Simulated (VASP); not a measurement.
Output of a VASP run:

OUTCAR:
```
 ion  position               nearest neighbor table
   1  0.250  0.250  0.250-   3 3.21   3 3.21   3 3.21   3 3.21   2 3.71   2 3.71   2 3.71   2 3.71
                             2 3.71   2 3.71
   2  0.750  0.750  0.750-   3 3.21   3 3.21   3 3.21   3 3.21   1 3.71   1 3.71   1 3.71   1 3.71
                             1 3.71   1 3.71
   3  0.000  0.000  0.000-   1 3.21   2 3.21   2 3.21   2 3.21   2 3.21   1 3.21   1 3.21   1 3.21
  LATTYP: Found a face centered cubic cell.
 ALAT       =     7.4147606218
 Subroutine PRICEL returns:
 Original cell was already a primitive cell.
 Subroutine GETGRP returns: Found 48 space group operations
The static configuration has the point symmetry O_h .
The dynamic configuration has the point symmetry O_h .
 Subroutine INISYM returns: Found 48 space group operations
 Subroutine IBZKPT returns following result:
 Found     10 irreducible k-points:

 Following reciprocal coordinates:
            Coordinates               Weight
  0.000000  0.000000  0.000000      1.000000
  0.200000  0.000000  0.000000      8.000000
  0.400000  0.000000  0.000000      8.000000
  0.200000  0.200000  0.000000      6.000000
  0.400000  0.200000  0.000000     24.000000
 -0.400000  0.200000  0.000000     24.000000
 -0.200000  0.200000  0.000000     12.000000
  0.400000  0.400000  0.000000      6.000000
 -0.400000  0.400000  0.000000     12.000000
 -0.400000  0.400000  0.200000     24.000000
   k-points           NKPTS =     10   k-points in BZ     NKDIM =     10   number of bands    NBANDS=     16
   number of dos      NEDOS =    301   number of ions     NIONS =      3
   total plane-waves  NPLWV =  46656
   dimension x,y,z NGX =    36 NGY =   36 NGZ =   36
   dimension x,y,z NGXF=    72 NGYF=   72 NGZF=   72
   ions per type =               2   1
   PREC   = accura    normal or accurate (medium, high low for compatibility)
   ISTART =      0    job   : 0-new  1-cont  2-samecut
   ICHARG =      2    charge: 1-file 2-atom 10-const
   ISPIN  =      1    spin polarized calculation?
   LNONCOLLINEAR =      F non collinear calculations
   LSORBIT =      F    spin-orbit coupling
   INIWAV =      1    electr: 0-lowe 1-rand  2-diag
   ENCUT  =  400.0 eV  29.40 Ry    5.42 a.u.   8.55  8.55  8.55*2*pi/ulx,y,z
   NELM   =    100;   NELMIN=  2; NELMDL= -5     # of ELM steps
   EDIFF  = 0.1E-05   stopping-criterion for ELM
   LREAL  =      F    real-space projection
   NLSPLINE    = F    spline interpolate recip. space projectors
   LMAXMIX     =    2 max onsite mixed and CHGCAR
   VOSKOWN=      0    Vosko Wilk Nusair interpolation
   EDIFFG = -.2E-01   stopping-criterion for IOM
   NSW    =     60    number of steps for IOM
   NBLOCK =      1;   KBLOCK =     60    inner block; outer block
   IBRION =      2    ionic relax: 0-MD 1-quasi-New 2-CG
   NFREE  =      1    steps in history (QN), initial steepest desc. (CG)
   ISIF   =      3    stress and relaxation
   ISYM   =      2    0-nonsym 1-usesym 2-fastsym
   TEIN   =    0.0    initial temperature
   TEBEG  =    0.0;   TEEND  =   0.0 temperature during run
   SMASS  =  -3.00    Nose mass-parameter (am)
   PSTRESS=    0.0 pullay stress
   NELECT =      24.0000    total number of electrons
   EFERMI =   0.00;   METHOD = LEGACY
   ISMEAR =     0;   SIGMA  =   0.05  broadening in eV -4-tet -1-fermi 0-gaus
   IALGO  =     38    algorithm
   LDIAG  =      T    sub-space diagonalisation (order eigenvalues)
   IMIX   =      4    mixing-type and parameters
     AMIX     =   0.40;   BMIX     =  1.00
     AMIX_MAG =   1.60;   BMIX_MAG =  1.00
     AMIN     =   0.10
   METAGGA = R2SCAN    functional components
   VOSKOWN =     0    Vosko Wilk Nusair interpolation
   LHFCALC =     F    Hartree Fock is set to
   LHFONE  =     F    Hartree Fock one center treatment
   AEXX    =    0.0000 exact exchange contribution
   IVDW    =     0    specifies the selected vdW correction
   LEPSILON=     F    determine dielectric tensor
   LRPA    =     F    only Hartree local field effects (RPA)
  energy-cutoff  :      400.00
  volume of cell :      101.91
      direct lattice vectors                 reciprocal lattice vectors
...
```

OSZICAR:
```
       N       E                     dE             d eps       ncg     rms          rms(c)
DAV:   1     0.112295495400E+03    0.11230E+03   -0.10133E+04   320   0.108E+03
DAV:   2    -0.200500505765E+02   -0.13235E+03   -0.13102E+03   368   0.310E+02
DAV:   3    -0.306924792875E+02   -0.10642E+02   -0.10616E+02   640   0.672E+01
DAV:   4    -0.309301055421E+02   -0.23763E+00   -0.23757E+00   432   0.963E+00
DAV:   5    -0.309404875004E+02   -0.10382E-01   -0.10382E-01   568   0.136E+00    0.538E+00
DAV:   6    -0.252580268714E+02    0.56825E+01   -0.48282E+00   480   0.189E+01    0.405E+00
DAV:   7    -0.232474933869E+02    0.20105E+01   -0.12180E+00   400   0.821E+00    0.295E+00
DAV:   8    -0.237251544122E+02   -0.47766E+00   -0.69275E-01   352   0.639E+00    0.236E+00
DAV:   9    -0.235834169015E+02    0.14174E+00   -0.51208E-01   328   0.574E+00    0.870E-01
DAV:  10    -0.237874846465E+02   -0.20407E+00   -0.22217E-01   320   0.422E+00    0.881E-01
DAV:  11    -0.237807462001E+02    0.67384E-02   -0.10521E-01   320   0.228E+00    0.494E-01
DAV:  12    -0.237343624477E+02    0.46384E-01   -0.56910E-02   320   0.273E+00    0.332E-01
DAV:  13    -0.238033024669E+02   -0.68940E-01   -0.53925E-02   336   0.234E+00    0.198E-01
DAV:  14    -0.237978768813E+02    0.54256E-02   -0.39387E-02   336   0.145E+00    0.144E-01
DAV:  15    -0.238086852415E+02   -0.10808E-01   -0.95458E-03   360   0.653E-01    0.626E-02
DAV:  16    -0.238098153871E+02   -0.11301E-02   -0.79253E-04   400   0.244E-01    0.835E-02
DAV:  17    -0.238100671320E+02   -0.25174E-03   -0.48304E-04   352   0.199E-01    0.448E-02
DAV:  18    -0.238104390185E+02   -0.37189E-03   -0.70274E-04   352   0.322E-01    0.368E-02
DAV:  19    -0.238104578536E+02   -0.18835E-04   -0.41441E-05   528   0.566E-02    0.335E-02
DAV:  20    -0.238104377725E+02    0.20081E-04   -0.20555E-06   408   0.122E-02    0.313E-02
DAV:  21    -0.238107210054E+02   -0.28323E-03   -0.18596E-04   352   0.125E-01    0.799E-03
DAV:  22    -0.238107569980E+02   -0.35993E-04   -0.16129E-05   368   0.364E-02    0.710E-03
DAV:  23    -0.238107721471E+02   -0.15149E-04   -0.63539E-06   280   0.254E-02    0.504E-03
DAV:  24    -0.238107717539E+02    0.39321E-06   -0.23257E-06   272   0.165E-02
   1 F= -.23810772E+02 E0= -.23810772E+02  d E =-.238108E+02
```

File OUTCAR:
```
------------------------ aborting loop because EDIFF is reached ----------------------------------------
  FORCE on cell =-STRESS in cart. coord.  units (eV):
  Direction    XX          YY          ZZ          XY          YZ          ZX
  --------------------------------------------------------------------------------------
  Total       -0.0161815     -0.0161815     -0.0161815     -0.0000000      0.0000000      0.0000000
  in kB       -0.2543884     -0.2543884     -0.2543884     -0.0000000      0.0000000      0.0000000
  external PRESSURE =      -0.2543884 kB  Pullay stress =       0.0000000 kB
  volume of cell :      101.91
      direct lattice vectors                 reciprocal lattice vectors
     0.000000000  3.707380311  3.707380311    -0.134866121  0.134866121  0.134866121
     3.707380311  0.000000000  3.707380311     0.134866121 -0.134866121  0.134866121
     3.707380311  3.707380311  0.000000000     0.134866121  0.134866121 -0.134866121
 POSITION                                       TOTAL-FORCE (eV/Angst)
 -----------------------------------------------------------------------------------
      1.85369      1.85369      1.85369         0.000000      0.000000     -0.000000
      5.56107      5.56107      5.56107        -0.000000     -0.000000     -0.000000
      0.00000      0.00000      0.00000         0.000000      0.000000      0.000000
 -----------------------------------------------------------------------------------
    total drift:                                0.000000      0.000000      0.000000
  FREE ENERGIE OF THE ION-ELECTRON SYSTEM (eV)
  ---------------------------------------------------
  free  energy   TOTEN  =       -23.8107717539 eV

  energy  without entropy=      -23.8107717539  energy(sigma->0) =      -23.81077175

 reached required accuracy - stopping structural energy minimisation
```
(Selected blocks of OUTCAR.)

POSCAR:
```
K2S
1
    0.0000000000     3.7073803109     3.7073803109
    3.7073803109     0.0000000000     3.7073803109
    3.7073803109     3.7073803109    -0.0000000000
K S
2 1
Direct
  0.2500000000   0.2500000000   0.2500000000
  0.7500000000   0.7500000000   0.7500000000
  0.0000000000   0.0000000000   0.0000000000
```

Reconstruct the remaining input files.

Several could match; the one computed here: the input of the run itself, r2SCAN meta-GGA, plane waves, VASP's PBE PAW potentials (set 64).

File KPOINTS:
```
Automatic
0
G
5 5 5
```

### INCAR
```
! general
SYSTEM   =  K2S
PREC     =  Accurate
ENCUT    =  400
LREAL    =  .FALSE.
LASPH    =  .TRUE.

! electronic loop
EDIFF    =  1E-6
NELM     =  100
ALGO     =  Normal
LMIXTAU  =  .TRUE.

! smearing
ISMEAR   =  0
SIGMA    =  0.05

! functional
METAGGA  =  R2SCAN

! ions
IBRION   =  2
NSW      =  60
ISIF     =  3
EDIFFG   =  -0.02

! output
LWAVE    =  .FALSE.
LCHARG   =  .FALSE.
```

POTCAR, in this order: K_sv S (PBE.64 set). Program: vasp_std.

The compound is K2S in the antifluorite structure. It was relaxed first. The start is the result of an earlier pass.
